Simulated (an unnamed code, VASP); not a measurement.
# Si106SnGe25 (amorphous Si0.8Ge0.2): VASP beside the unnamed code, part 2 of 2

Aim: how closely do two programs agree when they are given the same cell, functional and k mesh? Of the first pair: The structure shown is the start of the unnamed-code relaxation below; VASP solves that cell, so the two are compared at the walk's first step.

VASP 6.6.1 and the unnamed code.

So far. Step 3 (VASP: single point, PBEsol, start cell, pair 1): The run ends at a pressure of -1.18 GPa, with forces up to 1.9 eV/Å.

## 4. Comparison

Known differences besides the potentials themselves: the cutoff is 420 eV in the unnamed code and 410 eV in VASP (PREC = Accurate, projectors in real space); the unnamed code makes its cores anew for this functional, VASP keeps those of its PBE data sets. Total energies have different zeros and are not compared.

Forces on 8 of the 132 atoms, those with the largest forces and the largest differences (eV/Å; atoms numbered as in POSCAR):

```csv
atom,"unnamed code x, y, z","VASP x, y, z"
Si13,"-1.286, -0.937, -1.091","-1.270, -0.934, -1.082"
Si14,"0.057, -0.032, -0.086","0.050, -0.028, -0.085"
Si54,"-0.021, -1.079, 1.290","-0.018, -1.065, 1.290"
Si73,"-0.424, 1.609, 0.492","-0.421, 1.592, 0.489"
Si95,"-0.004, -0.007, -0.007","0.003, -0.021, -0.011"
Si106,"0.949, -0.082, -0.568","0.947, -0.079, -0.560"
Ge130,"-0.010, -0.150, -0.054","-0.010, -0.147, -0.051"
Sn132,"0.732, 0.634, -0.088","0.723, 0.638, -0.087"
```

The forces differ by 5.2 meV/Å r.m.s., which is 3.0 % of the r.m.s. force of 0.172 eV/Å (both taken over all components).

## 5. The unnamed code: relaxation, PBEsol

This run makes the geometry at which the two programs are then compared.

The structure compared here is the end of the unnamed-code relaxation.

This is the run of step 2 again, met here at its other cell.

## 6. VASP: single point, PBEsol, relaxed atoms in a fixed cell, pair 2

The same cell, functional, mesh and smearing now go to VASP, with its own data sets.

INCAR

```
SYSTEM = Si106SnGe25
PREC = Accurate
ENCUT = 410
EDIFF = 1E-06
NELM = 120
ISMEAR = -1
SIGMA = 0.025
LREAL = Auto
ALGO = Normal
GGA = PS
NBANDS = 486
LORBIT = 11
LWAVE = .FALSE.
LCHARG = .FALSE.
ISIF = 2
LASPH = .TRUE.
GGA_COMPAT = .FALSE.
EFERMI = MIDGAP
```

POSCAR

```
Si106SnGe25
1.0
   14.0275000000      0.0000000000      0.0000000000
    0.0000000000     14.0275000000      0.0000000000
    0.0000000000      0.0000000000     14.0275000000
Si Ge Sn
106 25 1
Direct
    0.7334700000      0.0934200000      0.3046400000
    0.5677500000      0.6094700000      0.6694800000
[... 5 atom lines left out ...]
    0.2499700000      0.8305100000      0.4452900000
[... 4 atom lines left out ...]
    0.9366400000      0.4464400000      0.2782300000
    0.1619900000      0.5800900000      0.1240000000
    0.4719400000      0.5091700000      0.4369000000
[... 5 atom lines left out ...]
    0.2001300000      0.8563500000      0.2855600000
[... 8 atom lines left out ...]
    0.0439300000      0.2774100000      0.7034300000
[... 1 atom line left out ...]
    0.8018500000      0.4071000000      0.6219900000
    0.8348200000      0.3406700000      0.3567400000
[... 1 atom line left out ...]
    0.0005600000      0.6298700000      0.0908700000
[... 7 atom lines left out ...]
    0.9410500000      0.4180500000      0.7401100000
    0.1428900000      0.2946800000      0.4496600000
[... 6 atom lines left out ...]
    0.3623600000      0.7127900000      0.4831600000
[... 2 atom lines left out ...]
    0.0499300000      0.4174000000      0.5152900000
[... 3 atom lines left out ...]
    0.9754900000      0.1633600000      0.2010400000
[... 3 atom lines left out ...]
    0.2205300000      0.3730900000      0.1914800000
[... 1 atom line left out ...]
    0.8727800000      0.3899000000      0.0262700000
    0.9676900000      0.5798800000      0.6930400000
[... 4 atom lines left out ...]
    0.9547600000      0.1952300000      0.5759400000
[... 2 atom lines left out ...]
    0.0052200000      0.7049700000      0.4273000000
    0.8364300000      0.6846500000      0.4662100000
[... 8 atom lines left out ...]
    0.3022800000      0.5166500000      0.4465100000
    0.9025300000      0.3360900000      0.5100600000
    0.1281900000      0.7548800000      0.5348100000
[... 1 atom line left out ...]
    0.9862000000      0.7916300000      0.1398100000
    0.8834100000      0.5168300000      0.1371700000
    0.2214400000      0.4447300000      0.0400600000
[... 4 atom lines left out ...]
    0.2450100000      0.6299300000      0.5846600000
    0.0788200000      0.1429400000      0.4805300000
    0.8284600000      0.5737600000      0.5991000000
    0.2448300000      0.8160700000      0.1244300000
[... 1 atom line left out ...]
    0.7269700000      0.5829800000      0.1704100000
[... 2 atom lines left out ...]
    0.4374100000      0.7110500000      0.3314600000
    0.0368700000      0.8099500000      0.2988400000
[... 1 atom line left out ...]
    0.8256700000      0.2202200000      0.2436400000
    0.2248500000      0.5291200000      0.2767900000
[... 1 atom line left out ...]
    0.3784100000      0.3117800000      0.2257600000
[... 1 atom line left out ...]
    0.9391000000      0.9378100000      0.3600800000
[... 3 atom lines left out ...]
    0.1187100000      0.5158000000      0.6397800000
[... 8 atom lines left out ...]
    0.7195800000      0.6779000000      0.3294000000
    0.3822000000      0.5944100000      0.2221000000
    0.0980700000      0.2503100000      0.1111400000
[... 1 atom line left out ...]
    0.3033200000      0.3412500000      0.4824500000
[... 2 atom lines left out ...]
    0.0727700000      0.3302500000      0.2872400000
    0.6661800000      0.3720400000      0.3611400000
    0.0594300000      0.5391900000      0.3749000000
```

KPOINTS

```
Automatic mesh
0
Gamma
1 1 1
0 0 0
```

PAW data sets: Si, Ge_d and Sn_d (PBE family, release 64).

Started as:

```console
export OMP_NUM_THREADS=3
mpirun -np 1 vasp_gam
```

Numbers of over 12 decimals in the logs are rounded to 6 here.

Output:

```text
[banner, memory and clock lines left out]
running    1 mpi-ranks, on    1 nodes
[...]
Offloading initialized ...    1 GPUs detected
[...]
[... a notice as in an earlier step ...]

 LDA part: xc-table for (Slater+PW92), standard interpolation
 POSCAR, INCAR and KPOINTS ok, starting setup
[...]
entering main loop
       N       E                     dE             d eps       ncg     rms          rms(c)
DAV:   1     0.131084611034E+05    0.13108E+05   -0.24285E+05  1052   0.245E+03
DAV:   2     0.215583310360E+04   -0.10953E+05   -0.10605E+05   972   0.655E+02
DAV:   3    -0.352077065865E+03   -0.25079E+04   -0.23422E+04  1130   0.221E+02
DAV:   4    -0.706256892395E+03   -0.35418E+03   -0.33890E+03  1232   0.840E+01
[...]
DAV:  17    -0.709845187323E+03   -0.39678E-05   -0.52484E-06  1080   0.661E-03    0.249E-03
DAV:  18    -0.709845188765E+03   -0.14421E-05   -0.16167E-06   768   0.291E-03    0.155E-03
DAV:  19    -0.709845189261E+03   -0.49555E-06   -0.59737E-07   688   0.252E-03
   1 F= -.70984519E+03 E0= -.70983373E+03  d E =-.229173E-01
```

Parts of OUTCAR (step 6):

```text
  FREE ENERGIE OF THE ION-ELECTRON SYSTEM (eV)
  ---------------------------------------------------
  free  energy   TOTEN  =      -709.8451892609 eV

  energy  without entropy=     -709.8222719643  energy(sigma->0) =     -709.83373061
```

The run ends at a pressure of -1.20 GPa, with forces up to 0.050 eV/Å.

## 7. Side by side

Compared:

```csv
quantity,unnamed code,VASP,difference
gap on the k mesh (eV),0.147,0.146,+0.001
```

The largest component of a force difference here is 17 meV/Å. A gap on the mesh is an upper bound, since the band edges may lie between its points.

## 8. Summary of results

| Property | Result |
| --- | --- |
| r.m.s. force difference (single point, PBEsol, start cell, pair 1) | 5.2 meV/Å |
| difference in gap on the k mesh (single point, PBEsol, relaxed atoms in a fixed cell, pair 2) | 9.7e-4 eV |

What this shows: The r.m.s. force difference is 5.2 meV/Å (single point, PBEsol, start cell, pair 1), within the 12 meV/Å picked in this series as the mark of a large difference. Such differences can come from data sets, numerical settings and the points named under the comparisons, not from the functional's error against experiment.

[Lines on the potential files, build, host, timing and source positions are cut from VASP's logs without a mark.]

[Logs are printed without paths, hosts, clocks, repeated set-up lines and the standing remarks that a program may print on its own settings, such as how far it seeks lower states.]

[Hosts, paths, dates, database ids (printed as entryN), source tags and the programs' standing remarks are cut or masked in the printed files.]

[VASP runs that did not converge can be left out without a line of their own.]
